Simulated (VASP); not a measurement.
VASP runs on ReNCl$_{4}$ (space group I4) share one base input (PBEsol GGA, plane waves, VASP's PBE PAW potentials (set 64)) and change the settings named in each case.

**POSCAR**
```
ReNCl4
1
   -4.3640370000     4.3640370000     2.0355810000
    4.3640370000    -4.3640370000     2.0355810000
    4.3640370000     4.3640370000    -2.0355810000
Re N Cl
1 1 4
Direct
  0.0144200000   0.0144200000   0.0000000000
  0.4261800000   0.4261800000   0.0000000000
  0.1785800000   0.8608800000   0.1822200000
  0.8608800000   0.6786600000   0.6823000000
  0.6786600000   0.9963600000   0.8177800000
  0.9963600000   0.1785800000   0.3177000000
```

**KPOINTS**
```
Automatic mesh
0
Gamma
5 5 5
0 0 0
```

### INCAR
```
SYSTEM = ReNCl4
PREC = Accurate
ENCUT = 400
EDIFF = 1E-6
NELM = 100
ALGO = Normal
LREAL = .FALSE.
LASPH = .TRUE.
ISMEAR = 0
SIGMA = 0.01
GGA = PS
LMAXMIX = 6
LWAVE = .FALSE.
LCHARG = .FALSE.
ISIF = 2
```

POTCAR, in this order: Re N Cl (PBE.64 set). Program: vasp_std.

Task: The input is changed, and against the base run the pressure hardly moves; the largest force rises by 0.043 eV/Å; the band gap decreases by 0.03 eV. What was changed between the two runs?
(A) KPOINTS 2×2×2 Γ-centred mesh
(B) GGA_COMPAT = .FALSE., LNONCOLLINEAR = .TRUE., LSORBIT = .TRUE., MAGMOM = 0.0 0.0 0.0 0.0 0.0 0.0 0.0 0.0 0.0 0.0 0.0 0.0 0.0 0.0 0.0 0.0 0.0 0.0, program vasp_ncl
(C) GGA removed, POTCAR Re N Cl (LDA.64 set)

Result: B, GGA_COMPAT = .FALSE., LNONCOLLINEAR = .TRUE., LSORBIT = .TRUE., MAGMOM = 0.0 0.0 0.0 0.0 0.0 0.0 0.0 0.0 0.0 0.0 0.0 0.0 0.0 0.0 0.0 0.0 0.0 0.0, program vasp_ncl

At this cut-off the stress carries a Pulay error, which pulls relaxed volumes low. Unless said otherwise, spin-orbit coupling is left out, though it shifts the bands of the heavy elements here.

The structure comes from a computed database's ReNCl4 entry (I4); how it stands against other phases isn't given here. The cell was not relaxed at this level.
